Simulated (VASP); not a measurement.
Computed with PBE GGA, VASP's PBE PAW potentials (set 64) (plane waves; VASP).

VASP input:

### KPOINTS
```
Regular mesh
0
G
 1 1 1
0 0 0
```

### POSCAR
```
MgC62
1
    7.1465551589     0.0000000000     0.0000000000
    0.0000000000     7.1465551589     0.0000000000
    0.0000000000     0.0000000000     7.1465551589
C Mg
62 1
Direct
  0.4993214877   0.9989551281   0.9986409922
  0.6225558629   0.1273797068   0.1271010236
  0.7479545377   0.2522229977   0.0013128059
  0.8726648709   0.3777208005   0.1271463238
  0.7479701522   0.0016104590   0.2518652957
  0.8727180219   0.1273804896   0.3773131894
  0.9990747819   0.0010696315   0.0007696381
  0.1224749742   0.1267591743   0.1264817638
  0.2472046835   0.2493311395   0.9990935441
  0.3737057045   0.3757139520   0.1250255313
  0.4996510755   0.5005297349   0.9997745341
  0.6244844898   0.6266541321   0.1249003595
  0.7507539256   0.7529654857   0.9989826339
  0.8734122162   0.8776350609   0.1264161174
  0.2471600815   0.9993147438   0.2490884425
  0.3735490764   0.1251220783   0.3754273850
  0.4857886688   0.2367704026   0.2367024917
  0.7630802984   0.5143721873   0.2367123405
  0.8749262313   0.6266337817   0.3753294451
  0.4995952895   0.0000297507   0.5002567569
  0.6244170728   0.1251040583   0.6263357486
  0.7630947514   0.2367532434   0.5140575703
  0.8747928605   0.3757009110   0.6260873545
  0.7507752875   0.9993101628   0.7526421681
  0.8733959336   0.1267474273   0.8773249569
  0.0011711085   0.5007994174   0.9986454409
  0.1228105522   0.6274050741   0.1234416650
  0.2501865732   0.7499741191   0.9987224813
  0.3727878560   0.8773852181   0.1234408914
  0.9984783630   0.2522327671   0.2518960023
  0.1234603104   0.3762581229   0.3759694648
  0.2486860902   0.5010169340   0.2500139228
  0.3604565102   0.6399160942   0.3620310925
  0.4991196912   0.7516320066   0.2498121791
  0.6239116143   0.8767316906   0.3759167186
  0.0011846746   0.9989386961   0.5005303536
  0.1227747036   0.1237559035   0.6270354555
  0.2486284973   0.2501191067   0.5007834056
  0.3605505385   0.3623278825   0.6393544930
  0.6377841914   0.6399105458   0.6393680494
  0.7500236021   0.7516117416   0.5006913269
  0.8764225098   0.8773837636   0.6270508416
  0.2501396814   0.9990394530   0.7497113946
  0.3727939429   0.1237550790   0.8771039071
  0.4990539686   0.2500673451   0.7512508305
  0.6238550057   0.3762388368   0.8763845063
  0.7497930123   0.5009801414   0.7510964572
  0.8763468767   0.6273744539   0.8770039742
  0.0008224347   0.7529797511   0.2490560214
  0.1223998525   0.8777229002   0.3756361843
  0.0000537623   0.5005218899   0.5001755284
  0.1251013311   0.6244884998   0.6242463142
  0.2508281619   0.7493068431   0.4987867026
  0.3755420943   0.8750744582   0.6242723716
  0.0007743679   0.2493356654   0.7526152597
  0.1224260595   0.3759441914   0.8774041042
  0.2509469935   0.4989758467   0.7489276056
  0.3756056589   0.6245213368   0.8747451689
  0.5010443008   0.7493034410   0.7489362818
  0.6242157992   0.8777371794   0.8774081481
  0.0011076362   0.7499524055   0.7496616672
  0.1244724937   0.8756565267   0.8753764558
  0.5617988433   0.4383930315   0.4379099192
```

INCAR:
```
SYSTEM = MgC62
PREC = Normal; ENCUT = 400; LREAL = Auto
LASPH = .TRUE.; ISYM = 0; NELECT = 249.0
EDIFF = 1E-6; NELM = 100; NELMIN = 4
ALGO = Fast
ISMEAR = 0; SIGMA = 0.05
GGA = PE
ISPIN = 2; MAGMOM = 63*0.0159; NUPDOWN = 1
LWAVE = .TRUE.; LCHARG = .FALSE.; LORBIT = 11
LHYPERFINE = .TRUE.
```

POTCAR, in this order: C Mg (PBE.64 set). Program: vasp_gam. Read from the step before: WAVECAR.

The resulting files:

OSZICAR:
```
       N       E                     dE             d eps       ncg     rms          rms(c)
DAV:   1    -0.563280951800E+03   -0.56328E+03   -0.58351E-05   712   0.190E-02    0.294E-02
RMM:   2    -0.563280940231E+03    0.11570E-04   -0.79067E-05   695   0.155E-02    0.252E-02
RMM:   3    -0.563280942889E+03   -0.26584E-05   -0.14875E-05   640   0.911E-03    0.173E-02
RMM:   4    -0.563280942045E+03    0.84385E-06   -0.21159E-06   475   0.312E-03
   1 F= -.56328094E+03 E0= -.56326692E+03  d E =-.280423E-01  mag=     1.0000
```

### OUTCAR
```
------------------------ aborting loop because EDIFF is reached ----------------------------------------
  FORCE on cell =-STRESS in cart. coord.  units (eV):
  Direction    XX          YY          ZZ          XY          YZ          ZX
  --------------------------------------------------------------------------------------
  Total       -3.4945807     -2.7198048     -3.4084090      3.2437706     -3.2841665      2.9486599
  in kB      -15.3396486    -11.9387284    -14.9613932     14.2387042    -14.4160242     12.9432998
  external PRESSURE =     -14.0799234 kB  Pullay stress =       0.0000000 kB
  volume of cell :      365.00
      direct lattice vectors                 reciprocal lattice vectors
     7.146555159  0.000000000  0.000000000     0.139927556  0.000000000  0.000000000
     0.000000000  7.146555159  0.000000000     0.000000000  0.139927556  0.000000000
     0.000000000  0.000000000  7.146555159     0.000000000  0.000000000  0.139927556
 POSITION                                       TOTAL-FORCE (eV/Angst)
 -----------------------------------------------------------------------------------
      3.56843      7.13909      7.13684         0.008753      0.000932      0.005487
      4.44913      0.91033      0.90833        -0.010004      0.004817      0.004529
      5.34530      1.80253      0.00938         0.003337     -0.004532      0.000428
      6.23655      2.69940      0.90866         0.000522      0.002751      0.002693
      5.34541      0.01151      1.79997         0.007441     -0.002386     -0.007554
      6.23693      0.91033      2.69649        -0.005184      0.002813      0.006605
      7.13994      0.00764      0.00550        -0.000438     -0.000707     -0.001497
      0.87527      0.90589      0.90391         0.005034      0.002630      0.001518
      1.76666      1.78186      7.14008        -0.002748     -0.002926     -0.004012
      2.67071      2.68506      0.89350         0.003343      0.003166      0.001165
      3.57078      3.57706      7.14494        -0.001522     -0.003699     -0.005451
      4.46291      4.47842      0.89261        -0.000950     -0.002910     -0.000168
      5.36530      5.38111      7.13928         0.004537     -0.002122      0.001751
      6.24189      6.27207      0.90344        -0.004559     -0.000996      0.002114
      1.76634      7.14166      1.78012         0.003796     -0.001183     -0.006443
      2.66959      0.89419      2.68301         0.000962      0.006283      0.001196
      3.47172      1.69209      1.69161         0.010172     -0.002527     -0.002409
      5.45340      3.67599      1.69168         0.005179     -0.004475      0.000044
      6.25271      4.47827      2.68231        -0.002824     -0.003948      0.002146
      3.57039      0.00021      3.57511        -0.001072     -0.006353     -0.004147
      4.46243      0.89406      4.47614        -0.000104      0.005001     -0.007064
      5.45350      1.69197      3.67374         0.000709      0.004771     -0.010451
      6.25176      2.68497      4.47437         0.000692     -0.000764     -0.000467
      5.36546      7.14163      5.37880         0.003912     -0.003419      0.003901
      6.24177      0.90581      6.26985        -0.005270      0.005136     -0.000633
      0.00837      3.57899      7.13687        -0.003030     -0.010313      0.001060
      0.87767      4.48378      0.88218        -0.003202     -0.002512      0.006389
      1.78797      5.35973      7.13743         0.001471     -0.001158      0.009092
      2.66415      6.27028      0.88218        -0.001587      0.005460      0.002901
      7.13568      1.80260      1.80019         0.003069     -0.006233     -0.004599
      0.88232      2.68895      2.68689        -0.004832     -0.001542      0.003232
      1.77725      3.58055      1.78674         0.010995     -0.003539     -0.008007
      2.57602      4.57320      2.58728        -0.003004      0.004073      0.014426
      3.56699      5.37158      1.78530         0.005566     -0.008339     -0.002148
      4.45882      6.26561      2.68651         0.000089      0.002216      0.003705
      0.00847      7.13897      3.57707        -0.000207      0.005526     -0.012787
      0.87742      0.88443      4.48114        -0.005199      0.003067      0.003838
      1.77684      1.78749      3.57888         0.005694     -0.001745     -0.007378
      2.57669      2.58940      4.56918        -0.004961      0.010723     -0.002005
      4.55796      4.57316      4.56928        -0.009071     -0.001892     -0.003641
      5.36009      5.37143      3.57822        -0.002276     -0.007127     -0.004656
      6.26340      6.27027      4.48125        -0.009566     -0.000194      0.001380
      1.78764      7.13969      5.35785        -0.000423      0.008665     -0.001819
      2.66419      0.88442      6.26827        -0.002260     -0.000332      0.001976
      3.56652      1.78712      5.36886         0.006383      0.002898     -0.003749
      4.45841      2.68881      6.26313         0.000485     -0.000880     -0.000514
      5.35844      3.58028      5.36775         0.008052      0.000556     -0.001623
      6.26286      4.48357      6.26756        -0.002816      0.001994      0.002684
      0.00588      5.38121      1.77989         0.001483     -0.005037     -0.003516
      0.87474      6.27270      2.68450        -0.001453      0.004763      0.000180
      0.00038      3.57701      3.57453         0.004470     -0.001559     -0.001420
      0.89404      4.46294      4.46121        -0.008470      0.009134      0.005521
      1.79256      5.35496      3.56461         0.008914     -0.003199     -0.002115
      2.68383      6.25377      4.46140        -0.002948      0.006862      0.005554
      0.00553      1.78189      5.37861         0.000783     -0.003914     -0.000479
      0.87492      2.68671      6.27042        -0.002016      0.002711      0.005431
      1.79341      3.56596      5.35225        -0.004382      0.000611     -0.001019
      2.68429      4.46318      6.25141        -0.005615      0.004424      0.005052
      3.58074      5.35494      5.35231        -0.002399      0.000933      0.006903
      4.46099      6.27280      6.27045        -0.001799      0.000945      0.001498
      0.00792      5.35958      5.35750        -0.006677     -0.000618     -0.001356
      0.88955      6.25793      6.25593         0.004613     -0.004152     -0.005642
      4.01493      3.13300      3.12955         0.002413     -0.006631      0.004373
 -----------------------------------------------------------------------------------
    total drift:                               -0.027370      0.047385      0.021402
  FREE ENERGIE OF THE ION-ELECTRON SYSTEM (eV)
  ---------------------------------------------------
  free  energy   TOTEN  =      -563.2809420452 eV

  energy  without entropy=     -563.2528997423  energy(sigma->0) =     -563.26692089

 total charge

# of ion       s       p       d       tot
------------------------------------------
    1        0.837   1.750   0.000   2.587
    2        0.828   1.756   0.000   2.584
    3        0.825   1.747   0.000   2.572
    4        0.828   1.755   0.000   2.583
    5        0.826   1.747   0.000   2.573
    6        0.828   1.756   0.000   2.584
    7        0.827   1.747   0.000   2.575
    8        0.826   1.751   0.000   2.577
    9        0.831   1.741   0.000   2.572
   10        0.827   1.747   0.000   2.574
   11        0.826   1.755   0.000   2.580
   12        0.827   1.748   0.000   2.575
   13        0.831   1.742   0.000   2.573
   14        0.826   1.751   0.000   2.577
   15        0.831   1.742   0.000   2.573
   16        0.827   1.748   0.000   2.575
   17        0.850   1.759   0.000   2.609
   18        0.849   1.761   0.000   2.611
   19        0.827   1.748   0.000   2.575
   20        0.826   1.755   0.000   2.580
   21        0.827   1.748   0.000   2.576
...
```
(Selected blocks of OUTCAR.)

At this cut-off the stress carries a Pulay error, which pulls relaxed volumes low. The cell is charged, with a uniform compensating background.  The supercell is sampled at Γ alone, which is coarse: total energies, pressure and levels can be off, energies of defects by several tenths of an eV.

The cell is a supercell with a defect, built from C (diamond): Mg_C-vac_C, charge +1. The smearing spreads one spin-down electron about equally over two nearly degenerate levels (10.03 and 10.04 eV), so this is an averaged state, in which a Jahn-Teller distortion can be suppressed.
